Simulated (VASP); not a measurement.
Calculation: PBE GGA, VASP's PBE PAW potentials (set 64) (plane waves; VASP).

The input files of a VASP run:

KPOINTS:
```
Automatic
0
G
7 7 4
0 0 0
```

POSCAR:
```
ZnS
1
    1.9224926603    -3.3298549215     0.0000000000
    1.9224926603     3.3298549215     0.0000000000
    0.0000000000     0.0000000000     6.2991473197
Zn S
2 2
Direct
  0.6666670000   0.3333330000   0.5001177716
  0.3333330000   0.6666670000   0.0001177716
  0.6666670000   0.3333330000   0.8748822284
  0.3333330000   0.6666670000   0.3748822284
```

### INCAR
```
! general
SYSTEM  =ZnS
PREC    =Accurate
ENCUT   =400   ! plane-wave cut-off (eV)
LREAL   =F
LASPH   =T

! electronic loop
EDIFF   =1E-8
NELM    =100
ALGO    =Normal
LMAXMIX =4   ! l cut-off of mixed one-centre charges

! smearing
ISMEAR  =0   ! Gaussian
SIGMA   =0.01   ! width (eV)

! functional
GGA     =PE   ! PBE

! ions
IBRION  =8   ! DFPT with symmetry
NSW     =1   ! most ionic steps

! output
LWAVE   =F
LCHARG  =F

! other
LEPSILON=T
```

POTCAR, in this order: Zn S (PBE.64 set). Program: vasp_std.

What VASP printed:

**OUTCAR**
```
 ion  position               nearest neighbor table
   1  0.667  0.333  0.500-   4 2.36   4 2.36   4 2.36   3 2.36
   2  0.333  0.667  0.000-   3 2.36   3 2.36   3 2.36   4 2.36
   3  0.667  0.333  0.875-   2 2.36   2 2.36   2 2.36   1 2.36
   4  0.333  0.667  0.375-   1 2.36   1 2.36   1 2.36   2 2.36
  LATTYP: Found a hexagonal cell.
 ALAT       =     3.8449852831
 C/A-ratio  =     1.6382760546
 Subroutine PRICEL returns:
 Original cell was already a primitive cell.
 Subroutine GETGRP returns: Found 12 space group operations
The static configuration has the point symmetry C_3v.
 The point group associated with its full space group is C_6v.
The dynamic configuration has the point symmetry C_3v.
 Subroutine INISYM returns: Found 12 space group operations
 Subroutine IBZKPT returns following result:
 Found     24 irreducible k-points:

 Following reciprocal coordinates:
            Coordinates               Weight
  0.000000  0.000000  0.000000      1.000000
  0.142857  0.000000  0.000000      6.000000
  0.285714  0.000000  0.000000      6.000000
  0.428571  0.000000  0.000000      6.000000
  0.142857  0.142857  0.000000      6.000000
...
```

File OUTCAR:
```


 HEAD OF MICROSCOPIC STATIC DIELECTRIC TENSOR (INDEPENDENT PARTICLE, excluding Hartree and local field effects)
 ------------------------------------------------------
           6.340097     0.000000     0.000000
           0.000000     6.340097     0.000000
           0.000000     0.000000     6.376111
 ------------------------------------------------------

 MACROSCOPIC STATIC DIELECTRIC TENSOR (including local field effects in DFT)
 ------------------------------------------------------
           5.945707     0.000000     0.000000
           0.000000     5.945707     0.000000
           0.000000     0.000000     5.992220
 ------------------------------------------------------

 PIEZOELECTRIC TENSOR (including local field effects)  for field in x, y, z        (e  Angst)
          XX          YY          ZZ          XY          YZ          ZX
  --------------------------------------------------------------------------------
  x     0.00000     0.00000    -0.00000     0.00000     0.00000     1.91658
  y     0.00000    -0.00000    -0.00000     0.00000     1.91658     0.00000
  z     1.84608     1.84608    -3.84184     0.00000     0.00000     0.00000

 PIEZOELECTRIC TENSOR (including local field effects)  for field in x, y, z        (C/m^2)
          XX          YY          ZZ          XY          YZ          ZX
  --------------------------------------------------------------------------------
  x     0.00000     0.00000    -0.00000     0.00000     0.00000     0.38075
  y     0.00000    -0.00000    -0.00000     0.00000     0.38075     0.00000
  z     0.36674     0.36674    -0.76322     0.00000     0.00000     0.00000

 BORN EFFECTIVE CHARGES (including local field effects) (in |e|, cummulative output)
 ---------------------------------------------------------------------------------
 ion    1
    1     1.99388     0.00000    -0.00000
    2     0.00000     1.99388     0.00000
    3     0.00000     0.00000     2.08490
 ion    2
    1     1.99388     0.00000    -0.00000
    2     0.00000     1.99388    -0.00000
    3     0.00000    -0.00000     2.08490
 ion    3
    1    -1.99388     0.00000     0.00000
    2     0.00000    -1.99388     0.00000
    3     0.00000     0.00000    -2.08490
 ion    4
    1    -1.99388     0.00000    -0.00000
    2     0.00000    -1.99388    -0.00000
    3     0.00000     0.00000    -2.08490

   1 f  =    9.665552 THz    60.730451 2PiTHz  322.408095 cm-1    39.973491 meV

   2 f  =    8.079083 THz    50.762373 2PiTHz  269.489185 cm-1    33.412386 meV

   3 f  =    8.079082 THz    50.762372 2PiTHz  269.489182 cm-1    33.412385 meV

   4 f  =    7.917677 THz    49.748231 2PiTHz  264.105271 cm-1    32.744866 meV

   5 f  =    7.917677 THz    49.748230 2PiTHz  264.105268 cm-1    32.744865 meV

   6 f  =    7.720654 THz    48.510297 2PiTHz  257.533282 cm-1    31.930043 meV

   7 f  =    5.563118 THz    34.954104 2PiTHz  185.565657 cm-1    23.007199 meV

   8 f  =    2.032350 THz    12.769630 2PiTHz   67.791889 cm-1     8.405119 meV

   9 f  =    2.032350 THz    12.769630 2PiTHz   67.791889 cm-1     8.405119 meV

  10 f/i=    0.015272 THz     0.095958 2PiTHz    0.509426 cm-1     0.063161 meV

  11 f/i=    0.015272 THz     0.095958 2PiTHz    0.509426 cm-1     0.063161 meV

  12 f/i=    0.029442 THz     0.184988 2PiTHz    0.982070 cm-1     0.121761 meV

 MACROSCOPIC STATIC DIELECTRIC TENSOR IONIC CONTRIBUTION
 ------------------------------------------------------
           3.237118    -0.000000    -0.000000
          -0.000000     3.237118    -0.000000
          -0.000000    -0.000000     3.727439
 ------------------------------------------------------

 ELASTIC MODULI CONTR FROM IONIC RELAXATION (kBar)
 Direction    XX          YY          ZZ          XY          YZ          ZX
 --------------------------------------------------------------------------------
 XX        -251.5240    111.8174    126.4153      0.0000     -0.0000      0.0000
 YY         111.8174   -251.5240    126.4153     -0.0000     -0.0000     -0.0000
 ZZ         126.4153    126.4153   -228.7770     -0.0000     -0.0000     -0.0000
 XY           0.0000     -0.0000     -0.0000   -181.6707      0.0000      0.0000
 YZ          -0.0000     -0.0000     -0.0000      0.0000    -58.1216      0.0000
 ZX           0.0000     -0.0000     -0.0000     -0.0000      0.0000    -72.7959
 --------------------------------------------------------------------------------

 PIEZOELECTRIC TENSOR IONIC CONTR  for field in x, y, z        (C/m^2)
          XX          YY          ZZ          XY          YZ          ZX
  --------------------------------------------------------------------------------
  x     0.00000    -0.00000    -0.00000    -0.00000     0.00000    -0.45678
  y     0.00000    -0.00000    -0.00000     0.00000    -0.40815     0.00000
  z    -0.48014    -0.48014     0.86893     0.00000     0.00000     0.00000
```
(Selected blocks of OUTCAR.)

**OUTCAR**
```
 val. band max:        1.9234089869   @ k =   0.0000   0.0000   0.0000

 cond. band min:       4.0113922360   @ k =   0.0000   0.0000   0.0000


 Fermi energy:         1.9794434444

 k-point     1 :       0.0000    0.0000    0.0000
  band No.  band energies     occupation
      1     -11.0912      2.00000
      2     -10.1985      2.00000
      3      -4.3314      2.00000
      4      -4.3208      2.00000
      5      -4.3208      2.00000
      6      -4.2426      2.00000
      7      -4.2426      2.00000
      8      -3.9014      2.00000
      9      -3.9013      2.00000
     10      -3.8287      2.00000
     11      -3.8287      2.00000
     12      -3.6760      2.00000
     13      -3.2451      2.00000
     14       1.0650      2.00000
     15       1.0650      2.00000
     16       1.8541      2.00000
     17       1.9234      2.00000
     18       1.9234      2.00000
     19       4.0114      0.00000
     20       4.9690      0.00000
     21       8.2465      0.00000
     22       8.2465      0.00000

 k-point     2 :       0.1429    0.0000    0.0000
  band No.  band energies     occupation
      1     -10.9613      2.00000
      2     -10.1276      2.00000
      3      -4.3301      2.00000
      4      -4.3032      2.00000
      5      -4.2958      2.00000
      6      -4.2260      2.00000
      7      -4.2059      2.00000
      8      -3.9180      2.00000
      9      -3.9016      2.00000
     10      -3.8818      2.00000
     11      -3.8230      2.00000
     12      -3.6363      2.00000
     13      -3.0586      2.00000
     14       0.1314      2.00000
     15       0.7745      2.00000
     16       0.8757      2.00000
     17       1.6821      2.00000
     18       1.7613      2.00000
     19       4.9479      0.00000
     20       5.7707      0.00000
     21       7.7700      0.00000
     22       8.6004      0.00000

 k-point     3 :       0.2857    0.0000    0.0000
  band No.  band energies     occupation
      1     -10.6275      2.00000
...
```

The dielectric response may not be converged in the k-mesh; for small gaps it tends to come out too large.

The compound is ZnS in the wurtzite structure, the high-temperature form. It was relaxed first. Its hexagonal symmetry makes the YZ and ZX shear responses equal, so the differences between them in the ionic parts of the elastic moduli (-58.1 and -72.8 kBar) and of the piezoelectric tensor (-0.408 and -0.457 C/m^2) are numerical errors. The ionic and clamped-ion parts of the shear piezoelectric response nearly cancel, so their sum isn't reliable here.
